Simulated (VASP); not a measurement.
## From VASP inputs to the unnamed code: GeSe (strained rocksalt)

INCAR

```
LASPH = .TRUE.
LREAL = .FALSE.
METAGGA = R2SCAN
SIGMA = 0.02
PREC = Accurate
ENCUT = 520
ALGO = Normal
EDIFF = 1E-7
NBANDS = 17
ISIF = 2
NELM = 120
NSW = 0
IBRION = -1
ISMEAR = -1
LWAVE = .FALSE.
LCHARG = .FALSE.
```

KPOINTS

```
KPOINTS created by Atomic Simulation Environment
0
Gamma
8 8 8
0 0 0
```

KPOINTS_OPT

```
special points
8
Reciprocal
0.0000000000 0.0000000000 0.0000000000 1
0.5000000000 0.0000000000 0.5000000000 1
0.6250000000 0.2500000000 0.6250000000 1
0.3750000000 0.3750000000 0.7500000000 1
0.5000000000 0.5000000000 0.5000000000 1
0.5000000000 0.2500000000 0.7500000000 1
0.4884440000 0.4927570000 -0.4897460000 1
-0.0310870000 -0.0008950000 0.4637860000 1
```

POSCAR

```
Ge Se
 1.0000000000000000
     0.1020703859000000    2.8286342343999999    2.8286342343999999
     2.8286342343999999    0.1020703859000000    2.8286342343999999
     2.8286342343999999    2.8286342343999999    0.1020703859000000
 Ge  Se
   1   1
Cartesian
  0.0000000000000000  0.0000000000000000  0.0000000000000000
  2.8796694273499992  2.8796694273499992  2.8796694273500001
```

VASP ran with the recommended PBE PAW datasets (20 valence electrons in the cell).

Q: Translate these files to an unnamed-code input.

A: 

```yaml
crystal:
  lattice:
    - [0.1020703859, 2.8286342344, 2.8286342344]
    - [2.8286342344, 0.1020703859, 2.8286342344]
    - [2.8286342344, 2.8286342344, 0.1020703859]
  atoms:
    - { symbol: Ge, position: [0.0, 0.0, 0.0] }
    - { symbol: Se, position: [0.5, 0.5, 0.5] }
kpoints:
  mp_grid: { grid: [8, 8, 8] }
  band_path:
    path:
      - [0.0, 0.0, 0.0]
      - [0.5, 0.0, 0.5]
      - [0.625, 0.25, 0.625]
      - [0.375, 0.375, 0.75]
      - [0.5, 0.5, 0.5]
      - [0.5, 0.25, 0.75]
      - [0.488444, 0.492757, -0.489746]
      - [-0.031087, -0.000895, 0.463786]
    npoints: 1
hamiltonian:
  xc: r2scan
scf:
  occupations: { method: fermi_dirac, width: 0.02 }
  n_extra_bands: 4
output:
  forces: true
  stress: true
  eigenvalues: true
```

Other inputs would serve too.

```csv
,VASP,unnamed code
gap between bands v and c,-0.64 eV (bands overlap: a metal),-0.64 eV (bands overlap: a metal)
least direct gap,0.11 eV,0.11 eV
pressure,2.3 GPa,2.4 GPa
```

Each program uses its own PAW datasets. VASP's cell holds 20 valence electrons and the unnamed code's 30. The unnamed code's stress includes a Pulay correction; VASP's doesn't.

Time and hardware: the r2SCAN single point behind this (2 atoms in its input) took 2.4 min on one MPI rank of Intel Xeon Platinum 8488C. Launch command: `mpirun -np 1 vasp_std`. The host was shared with other jobs, which can slow a run.
